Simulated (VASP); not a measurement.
Computed with PBEsol GGA, VASP's PBE PAW potentials (set 64) (plane waves; VASP).

VASP input:

POSCAR:
```
CsAu
1.0
  4.0993990000   0.0000000000   0.0000000000
  0.0000000000   4.0993990000   0.0000000000
  0.0000000000   0.0000000000   4.0993990000
Cs Au
1 1
Cart
  0.0000000000   0.0000000000   0.0000000000
  2.0496995000   2.0496995000   2.0496995000
```

### INCAR
```
ALGO = Normal
EDIFF = 1E-6
ENCUT = 300
GGA = PS
ISIF = 2
ISMEAR = -1
LASPH = .TRUE.
LCHARG = .FALSE.
LMAXMIX = 6
LREAL = .FALSE.
LWAVE = .FALSE.
NELM = 100
PREC = Accurate
SIGMA = 0.05
SYSTEM = CsAu
```

**KPOINTS**
```
Automatic mesh
0
Gamma
6 6 6
0 0 0
```

POTCAR, in this order: Cs_sv Au (PBE.64 set). Program: vasp_std.

Output of the run:

**OSZICAR**
```
       N       E                     dE             d eps       ncg     rms          rms(c)
DAV:   1     0.847473987075E+02    0.84747E+02   -0.69475E+03   560   0.836E+02
DAV:   2    -0.171729411724E+01   -0.86465E+02   -0.82261E+02   762   0.178E+02
DAV:   3    -0.532803091876E+01   -0.36107E+01   -0.36038E+01   608   0.379E+01
DAV:   4    -0.535169202998E+01   -0.23661E-01   -0.23657E-01   698   0.364E+00
DAV:   5    -0.535187373594E+01   -0.18171E-03   -0.18167E-03   626   0.316E-01    0.262E+00
DAV:   6    -0.523554496160E+01    0.11633E+00   -0.34679E-01   560   0.448E+00    0.922E-01
DAV:   7    -0.521328944080E+01    0.22256E-01   -0.24389E-02   608   0.105E+00    0.494E-01
DAV:   8    -0.520849452874E+01    0.47949E-02   -0.15660E-02   626   0.884E-01    0.168E-01
DAV:   9    -0.520859580343E+01   -0.10127E-03   -0.10938E-03   620   0.230E-01    0.213E-02
DAV:  10    -0.520859438211E+01    0.14213E-05   -0.34927E-05   632   0.453E-02    0.105E-02
DAV:  11    -0.520859752572E+01   -0.31436E-05   -0.92140E-06   584   0.196E-02    0.262E-03
DAV:  12    -0.520859755344E+01   -0.27723E-07   -0.17731E-06   504   0.886E-03
   1 F= -.52085976E+01 E0= -.52085913E+01  d E =-.125603E-04
```

OUTCAR:
```
------------------------ aborting loop because EDIFF is reached ----------------------------------------
  FORCE on cell =-STRESS in cart. coord.  units (eV):
  Direction    XX          YY          ZZ          XY          YZ          ZX
  --------------------------------------------------------------------------------------
  Total        0.2882799      0.2882799      0.2882799      0.0000000     -0.0000000     -0.0000000
  in kB        6.7044693      6.7044693      6.7044693      0.0000000     -0.0000000     -0.0000000
  external PRESSURE =       6.7044693 kB  Pullay stress =       0.0000000 kB
  volume of cell :       68.89
      direct lattice vectors                 reciprocal lattice vectors
     4.099399000  0.000000000  0.000000000     0.243938197  0.000000000  0.000000000
     0.000000000  4.099399000  0.000000000     0.000000000  0.243938197  0.000000000
     0.000000000  0.000000000  4.099399000     0.000000000  0.000000000  0.243938197
 POSITION                                       TOTAL-FORCE (eV/Angst)
 -----------------------------------------------------------------------------------
      0.00000      0.00000      0.00000         0.000000      0.000000      0.000000
      2.04970      2.04970      2.04970         0.000000      0.000000      0.000000
 -----------------------------------------------------------------------------------
    total drift:                                0.000000      0.000000     -0.000000
  FREE ENERGIE OF THE ION-ELECTRON SYSTEM (eV)
  ---------------------------------------------------
  free  energy   TOTEN  =        -5.2085975534 eV

  energy  without entropy=       -5.2085849932  energy(sigma->0) =       -5.20859127
```
(Selected blocks of OUTCAR.)

**OUTCAR**
```
 val. band max:        2.6896349617   @ k =   0.5000   0.5000   0.5000

 cond. band min:       3.3814072894   @ k =   0.5000   0.0000   0.0000


 Fermi energy:         3.0080243180

 k-point     1 :       0.0000    0.0000    0.0000
  band No.  band energies     occupation
      1     -18.8021      2.00000
      2      -5.2588      2.00000
      3      -5.2588      2.00000
      4      -5.2588      2.00000
      5      -0.7634      2.00000
      6      -0.2411      2.00000
      7      -0.2411      2.00000
      8       0.3034      2.00000
      9       0.3034      2.00000
     10       0.3034      2.00000
     11       6.6031      0.00000
     12       6.6031      0.00000
     13       9.5980      0.00000
     14       9.5980      0.00000

 k-point     2 :       0.1667    0.0000    0.0000
  band No.  band energies     occupation
      1     -18.7807      2.00000
      2      -5.6140      2.00000
      3      -5.2449      2.00000
      4      -5.2449      2.00000
      5      -0.2836      2.00000
      6      -0.2071      2.00000
      7      -0.0893      2.00000
      8       0.3147      2.00000
      9       0.3175      2.00000
     10       0.3175      2.00000
     11       6.4122      0.00000
     12       6.5698      0.00000
     13       8.6145      0.00000
     14       8.6145      0.00000

 k-point     3 :       0.3333    0.0000    0.0000
  band No.  band energies     occupation
      1     -18.7371      2.00000
      2      -6.1959      2.00000
      3      -5.2169      2.00000
      4      -5.2169      2.00000
      5      -0.1374      2.00000
      6       0.1915      2.00000
      7       0.3376      2.00000
      8       0.3519      2.00000
      9       0.3519      2.00000
     10       0.8225      2.00000
     11       4.7551      0.00000
     12       6.4973      0.00000
     13       7.5020      0.00000
     14       7.5020      0.00000

 k-point     4 :       0.5000    0.0000    0.0000
  band No.  band energies     occupation
...
```

At this cut-off the stress carries a Pulay error, which pulls relaxed volumes low. Unless said otherwise, spin-orbit coupling is left out, though it shifts the bands of the heavy elements here.

The structure comes from a computed database's CsAu entry (Pm-3m); how it stands against other phases isn't given here. The cell was not relaxed at this level, and its volume differs by -5.9 % from the start's.
